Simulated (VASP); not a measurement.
# SnSe: convergence, relaxation of the cell

SnSe, Pnma (no. 62), 8 atoms in the cell. PBE; PAW potentials Sn_d, Se (PBE set). VASP 6.6.1. The cell is changed on purpose: volume scaled by 1.03.

Wanted: cell volume within 0.2 %; lattice lengths within 0.1 %; shortest distances from each atom, periodic images included within 0.005 Å.

What the run is for: cell; Accuracy asked: standard.

The series start from Plane-wave cutoff (eV): 360; k-point mesh: 2 × 4 × 4; Relaxation passes: 2; Ionic threshold (EDIFFG): -0.005; Electronic threshold (eV): 1e-6; Precision mode (PREC): Accurate; Relaxation algorithm: IBRION=2 POTIM=0.5. Each series keeps the choices made before it, and each single choice may use up half of a tolerance. Times cover all steps of a run.

## Plane-wave cutoff (eV)

| Plane-wave cutoff (eV) | Cell volume (Å³) | Lattice lengths, largest deviation against the largest value | Shortest distances from each atom, periodic images included, largest deviation (Å) | Time (s) |
|---|---|---|---|---|
| 240 | 221.2 | 1.1 % | 0.0291 | 127 |
| 280 | 225.3 | 0.11 % | 0.0125 | 115 |
| 310 | 223.7 | 0.41 % | 0.0243 | 187 |
| 360 | 224.2 | 0.41 % | 0.0161 | 169 |
| 420 | 226 | 0.07 % | 0.0011 | 281 |
| 500 | 226.1 | 0.017 % | 0.0007 | 387 |
| 620 (reference) | 226.3 | 0 % | 0.0000 | 556 |

Chosen: 500, the loosest value from which every tighter one stays within half of the tolerance.

## k-point mesh

| k-point mesh | Cell volume (Å³) | Lattice lengths, largest deviation against the largest value | Shortest distances from each atom, periodic images included, largest deviation (Å) | Time (s) |
|---|---|---|---|---|
| 1 × 2 × 2 | 234.1 | 16 % | 0.2510 | 273 |
| 1 × 3 × 3 | 256 | 19 % | 0.3347 | 185 |
| 2 × 4 × 3 | 224.3 | 1.8 % | 0.1441 | 299 |
| 2 × 4 × 4 | 226.1 | 1 % | 0.0558 | 387 |
| 2 × 5 × 5 | 227.1 | 0.18 % | 0.0185 | 433 |
| 3 × 7 × 6 (reference) | 226.1 | 0 % | 0.0000 | 626 |

Chosen: 3 × 7 × 6; the next looser run is off by more than half of the tolerance, so convergence isn't shown beyond this value.

## Relaxation passes

| Relaxation passes | Cell volume (Å³) | Lattice lengths, largest deviation against the largest value | Shortest distances from each atom, periodic images included, largest deviation (Å) | Time (s) |
|---|---|---|---|---|
| 1 | 226.1 | 0 % | 0.0000 | 618 |
| 2 | 226.1 | 0 % | 0.0000 | 626 |
| 3 (reference) | 226.1 | 0 % | 0.0000 | 685 |

Chosen: 1.

## Ionic threshold (EDIFFG)

| Ionic threshold (EDIFFG) | Cell volume (Å³) | Lattice lengths, largest deviation against the largest value | Shortest distances from each atom, periodic images included, largest deviation (Å) | Time (s) |
|---|---|---|---|---|
| -0.05 | 223.2 | 0.54 % | 0.0595 | 143 |
| -0.02 | 225.5 | 0.44 % | 0.0405 | 183 |
| -0.01 | 226 | 0.1 % | 0.0047 | 491 |
| -0.005 | 226.1 | 0.061 % | 0.0015 | 618 |
| -0.002 (reference) | 226.1 | 0 % | 0.0000 | 740 |

Chosen: -0.002; the next looser run is off by more than half of the tolerance, so convergence isn't shown beyond this value.

## Electronic threshold (eV)

| Electronic threshold (eV) | Cell volume (Å³) | Lattice lengths, largest deviation against the largest value | Shortest distances from each atom, periodic images included, largest deviation (Å) | Time (s) |
|---|---|---|---|---|
| 0.0001 | no result | no result | no result | 741 |
| 1e-5 | no result | no result | no result | 906 |
| 1e-6 | 226.1 | 0.042 % | 0.0037 | 740 |
| 1e-7 (reference) | 226.2 | 0 % | 0.0000 | 903 |

Chosen: 1e-7; the next looser run is off by more than half of the tolerance, so convergence isn't shown beyond this value.

## Precision mode (PREC)

| Precision mode (PREC) | Cell volume (Å³) | Lattice lengths, largest deviation against the largest value | Shortest distances from each atom, periodic images included, largest deviation (Å) | Time (s) |
|---|---|---|---|---|
| Normal | 226 | 0.06 % | 0.0065 | 610 |
| Accurate (reference) | 226.2 | 0 % | 0.0000 | 903 |

Chosen: Accurate; the one before it in the list is off by more than half of the tolerance.

## Relaxation algorithm

| Relaxation algorithm | Cell volume (Å³) | Lattice lengths, largest deviation against the largest value | Shortest distances from each atom, periodic images included, largest deviation (Å) | Time (s) |
|---|---|---|---|---|
| IBRION=2 POTIM=0.5 | 226.2 | 0 % | 0.0000 | 903 |
| IBRION=2 POTIM=0.2 | 226.2 | 0.005 % | 0.0011 | 989 |
| IBRION=1 POTIM=0.5 | no result | no result | no result | 1312 |
| IBRION=1 POTIM=0.2 | no result | no result | no result | 1207 |

Chosen: IBRION=2 POTIM=0.5; no other choice that stays within half of the tolerance saves 30 % of the time.

## All choices together

| Input | Cell volume (Å³) | Lattice lengths, largest deviation against the largest value | Shortest distances from each atom, periodic images included, largest deviation (Å) | Time (s) |
|---|---|---|---|---|
| the program's defaults (naive) | 221.6 | 2.9 % | 0.2684 | 20 |
| chosen settings | 226.2 | 0.045 % | 0.0026 | 903 |
| reference settings throughout | 226.4 | 0 % | 0.0000 | 1346 |

The chosen settings stay within the tolerance of the reference run, but the reference itself isn't shown to be converged in: k-point mesh, Ionic threshold (EDIFFG), Electronic threshold (eV).

Values of the reference run: Lattice lengths: 11.81, 4.211, 4.552 Å.

## The input

INCAR.step1:
```
SYSTEM = SnSe
GGA = PE
ISMEAR = 0
SIGMA = 0.03
LWAVE = .FALSE.
LCHARG = .FALSE.
NSW = 80
PREC = Accurate
LASPH = .TRUE.
LREAL = .FALSE.
ALGO = Normal
EDIFF = 1E-7
NELM = 120
GGA_COMPAT = .FALSE.
IBRION = 2
ISIF = 3
EDIFFG = -0.002
NELMIN = 4
ENCUT = 500
EFERMI = MIDGAP
KPAR = 8
POTIM = 0.5
```

INCAR.step2, as INCAR.step1 but for:
```
- NSW = 80
- IBRION = 2
- ISIF = 3
- EDIFFG = -0.002
- NELMIN = 4
- POTIM = 0.5
+ ISIF = 2
```

KPOINTS:
```
Automatic mesh
0
Gamma
  3 7 6
  0 0 0
```

POSCAR.step1:
```
SnSe
1.0
   11.5330766609      0.0000000000      0.0000000000
    0.0000000000      4.2314878467      0.0000000000
    0.0000000000      0.0000000000      4.5041612879
Sn Se
4 4
Direct
    0.8770000000      0.7500000000      0.9090000000
    0.6230000000      0.2500000000      0.4090000000
    0.3770000000      0.7500000000      0.5910000000
    0.1230000000      0.2500000000      0.0910000000
    0.6430000000      0.7500000000      0.9840000000
    0.8570000000      0.2500000000      0.4840000000
    0.1430000000      0.7500000000      0.5160000000
    0.3570000000      0.2500000000      0.0160000000
```

Commands (each step's output is kept before the next begins):
```
cat potpaw_PBE.64/Sn_d/POTCAR potpaw_PBE.64/Se/POTCAR > POTCAR
cp INCAR.step1 INCAR
cp POSCAR.step1 POSCAR
mpirun -np 8 vasp_std > vasp.out
cp CONTCAR POSCAR
cp INCAR.step2 INCAR
mpirun -np 8 vasp_std > vasp.out
```

The chosen input took VASP 6.6.1 903 s on 8 cores (Intel Xeon 6975P-C (Granite Rapids)), a shared host.
